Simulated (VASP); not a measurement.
A VASP calculation is set up with these files.

File POSCAR:
```
KNbO3
1
    3.9997670000     0.0000000000     0.0000000000
    0.0000000000     3.9997670000     0.0000000000
    0.0000000000     0.0000000000    18.0438000000
K Nb O
2 2 6
Direct
  0.0000000000   0.0000000000   0.4441750000
  0.0000000000   0.0000000000   0.6674760000
  0.5000000000   0.5000000000   0.3325240000
  0.5000000000   0.5000000000   0.5558250000
  0.0000000000   0.5000000000   0.3325240000
  0.5000000000   0.0000000000   0.3325240000
  0.5000000000   0.5000000000   0.4441750000
  0.0000000000   0.5000000000   0.5558250000
  0.5000000000   0.0000000000   0.5558250000
  0.5000000000   0.5000000000   0.6674760000
```

### INCAR
```
SYSTEM = KNbO3
PREC = Accurate; ENCUT = 400; LREAL = F
LASPH = T
EDIFF = 1E-6; NELM = 100; ALGO = Normal
LMAXMIX = 4
ISMEAR = 0; SIGMA = 0.1
GGA = RE
ISIF = 2
LWAVE = F; LCHARG = F
```

KPOINTS:
```
Automatic mesh
0
Gamma
4 4 1
0 0 0
```

POTCAR, in this order: K_sv Nb_sv O (PBE.64 set). Program: vasp_std.

**Question.** Write an equivalent input for the unnamed code.

**Answer.** One equivalent input (not run):
Unnamed-code input:
```yaml
crystal:
  lattice:
    - [3.9997670, 0.0000000, 0.0000000]
    - [0.0000000, 3.9997670, 0.0000000]
    - [0.0000000, 0.0000000, 18.0438000]
  atoms:
    - { symbol: K, position: [0.0000000, 0.0000000, 0.4441750] }
    - { symbol: K, position: [0.0000000, 0.0000000, 0.6674760] }
    - { symbol: Nb, position: [0.5000000, 0.5000000, 0.3325240] }
    - { symbol: Nb, position: [0.5000000, 0.5000000, 0.5558250] }
    - { symbol: O, position: [0.0000000, 0.5000000, 0.3325240] }
    - { symbol: O, position: [0.5000000, 0.0000000, 0.3325240] }
    - { symbol: O, position: [0.5000000, 0.5000000, 0.4441750] }
    - { symbol: O, position: [0.0000000, 0.5000000, 0.5558250] }
    - { symbol: O, position: [0.5000000, 0.0000000, 0.5558250] }
    - { symbol: O, position: [0.5000000, 0.5000000, 0.6674760] }
kpoints:
  mp_grid: { grid: [4, 4, 1] }
hamiltonian:
  xc: revpbe
  pseudopotentials: { kind: paw }
scf:
  occupations: { method: gaussian, width: 0.1 }
  max_iter: 100
output: { forces: true, stress: true, eigenvalues: true }
```
What does not carry over: each code has its own PAW files, so the cut-off isn't converted (ENCUT is set for VASP's; basis.ecutwfc is left out, and the unnamed code then takes the one that its files recommend); the unnamed code stops its SCF on the density residual and VASP on the energy change (EDIFF).

The cell is a sheet with vacuum, built from a database entry that may be metastable or hypothetical.
